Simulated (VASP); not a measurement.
Given:

```yaml
crystal:
  lattice:
    - [1.43931, 0.83099, 5.94166]
    - [-1.43931, 0.83099, 5.94166]
    - [0.00000, -1.66197, 5.94166]
  atoms:
    - { symbol: Cr, position: [0.50000, 0.50000, 0.50000] }
    - { symbol: Pd, position: [0.00000, 0.00000, 0.00000] }
    - { symbol: O, position: [0.88883, 0.88883, 0.88883] }
    - { symbol: O, position: [0.11117, 0.11117, 0.11117] }
```

These are LDA (Ceperley-Alder, Perdew-Zunger), VASP's LDA PAW potentials (set 64) (plane waves; VASP) values and carry that method's errors. Settings: 520 eV cut-off, 11×11×11 Γ-centred mesh, first-order Methfessel-Paxton smearing of 0.10 eV, potentials Cr_pv Pd O.

The run is spin-polarised and ferromagnetic: with one Cr per cell, the antiferromagnetic order that PdCrO2 takes at low temperature doesn't fit and wasn't tried.

Task: Predict the cell moment, energy per atom (σ→0), band gap (on the k-mesh) with the smallest direct gap where there is one.

Result: 
The band gap (on the k-mesh) is none (metal, semimetal or under 0.01 eV) and the cell moment comes out as 2.80 μB. The energy per atom (σ→0) comes out as -8.463 eV/atom.

Task: Give the moment on each site (PAW-sphere projection).

Result: 
```csv
site,moment (μB)
Cr1,2.58
Pd2,0.07
O3,0.01
O4,0.01
```

The structure comes from a computed database's CrPdO2 entry (R-3m); how it stands against other phases isn't given here. It was relaxed first, which changed the volume by -6 %. The start is the result of an earlier pass.
